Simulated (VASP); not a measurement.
A convergence study with VASP on ZnS (space group no. 216 when undisturbed): one setting is varied, all else stays as given below, so the limit is that of these other settings. One atom is moved off its site, so that forces are finite.

```
ZnS
1.0
    0.00000     2.71853     2.71853
    2.71853     0.00000     2.71853
    2.71853     2.71853     0.00000
Zn S
1 1
Cartesian
  0.02887   0.02887   0.02887
  1.35926   1.35926   1.35926
```

These are PBE GGA, VASP's PBE PAW potentials (set 64) (plane waves; VASP 6.6.1) values and carry that method's errors. The tightest run used: 720 eV cut-off, 8×8×8 Γ-centred mesh, Fermi-Dirac smearing of 0.020 eV, potentials Zn S.

### Question
The settings run are ENCUT = 105; ENCUT = 120; ENCUT = 135; ENCUT = 150; ENCUT = 165; ENCUT = 180; ENCUT = 210; ENCUT = 240; ENCUT = 270; ENCUT = 330; ENCUT = 360; ENCUT = 405; ENCUT = 450; ENCUT = 525; ENCUT = 600; ENCUT = 720. From which on does the energy per atom stay within 0.01 eV/atom of the tightest run?

### Answer
From ENCUT = 270 on: it is off by 0.0065 there and by no more than 0.01 in any finer run, while ENCUT = 240 is off by 0.0271.
| setting | E (eV/atom) | pressure (GPa) | plane waves | difference judged (eV/atom) |
|---|---|---|---|---|
| ENCUT = 105 | 30.5572 | -1154.35 | 113 | 33.9795 |
| ENCUT = 120 | 12.7408 | -683.44 | 126 | 16.1631 |
| ENCUT = 135 | 4.1768 | -400.35 | 153 | 7.5991 |
| ENCUT = 150 | 0.0539 | -229.64 | 176 | 3.4762 |
| ENCUT = 165 | -1.8682 | -132.68 | 202 | 1.5542 |
| ENCUT = 180 | -2.7820 | -75.80 | 229 | 0.6404 |
| ENCUT = 210 | -3.2998 | -24.62 | 290 | 0.1225 |
| ENCUT = 240 | -3.3953 | -6.73 | 347 | 0.0271 |
| ENCUT = 270 | -3.4159 | -1.06 | 416 | 0.0065 |
| ENCUT = 330 | -3.4216 | 0.34 | 568 | 0.0007 |
| ENCUT = 360 | -3.4215 | 0.25 | 636 | 0.0008 |
| ENCUT = 405 | -3.4217 | 0.26 | 754 | 0.0007 |
| ENCUT = 450 | -3.4220 | 0.39 | 893 | 0.0003 |
| ENCUT = 525 | -3.4224 | 0.48 | 1121 | 0.0000 |
| ENCUT = 600 | -3.4223 | 0.48 | 1363 | 0.0000 |
| ENCUT = 720 | -3.4223 | 0.50 | 1807 | 0.0000 |

Left out are rungs that failed or repeat a setting and relaxations that didn't move; long series are thinned to 24 rows.

The structure is a typed ZnS crystal (space group no. 216). The cell was not relaxed at this level, it is distorted from the ideal structure.
